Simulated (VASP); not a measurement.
These are PBEsol GGA, VASP's PBE PAW potentials (set 64) (plane waves; VASP) values and carry that method's errors.

The input files of a VASP run:

INCAR:
```
SYSTEM=BAs
PREC=Accurate; ENCUT=620; LREAL=.FALSE.
LASPH=.TRUE.
EDIFF=1E-6; NELM=100; ALGO=Normal
LMAXMIX=4
ISMEAR=0; SIGMA=0.05
GGA=PS
IBRION=2; NSW=40; ISIF=3
EDIFFG=-0.02; PSTRESS=50
LWAVE=.FALSE.; LCHARG=.FALSE.
```

File POSCAR:
```
BAs
1.0
  0.0000000000   2.3888033235   2.3888033235
  2.3888033235   0.0000000000   2.3888033235
  2.3888033235   2.3888033235   0.0000000000
B As
1 1
Cart
  0.0000000000   0.0000000000   0.0000000000
  1.1944016617   1.1944016617   1.1944016617
```

File KPOINTS:
```
Automatic
0
Gamma
  10 10 10
0 0 0
```

POTCAR, in this order: B As (PBE.64 set). Program: vasp_std.

Energy and stress use the plane-wave basis of the starting cell.

Question: What does the run give for the energy per atom (σ→0, without the PV term), volume per atom?

Answer: 
- energy per atom (σ→0) = -588.2 kJ/mol-atom
- volume per atom = 13.19 Å³/atom

OSZICAR:
```
...
       N       E                     dE             d eps       ncg     rms          rms(c)
DAV:   1    -0.121996181679E+02   -0.43090E-01   -0.24708E-01   896   0.382E+00    0.492E-01
DAV:   2    -0.121936097453E+02    0.60084E-02   -0.95510E-03   776   0.612E-01    0.239E-01
DAV:   3    -0.121916980544E+02    0.19117E-02   -0.42525E-03   880   0.364E-01    0.776E-02
DAV:   4    -0.121915791268E+02    0.11893E-03   -0.21490E-04   944   0.983E-02    0.436E-02
DAV:   5    -0.121915697393E+02    0.93876E-05   -0.15058E-05  1000   0.264E-02    0.225E-02
DAV:   6    -0.121915693836E+02    0.35569E-06   -0.82070E-07   472   0.657E-03
   3 F= -.11368435E+02 E0= -.11368435E+02  d E =-.142818E-01
```

The compound is BAs in the zinc blende structure. This run relaxes it under an external pressure of 5 GPa. F and E0 in the last line of OSZICAR include the PV term, so they are enthalpies; the energy in the answer leaves it out. Symmetry was kept, so distortions that lower it aren't found.
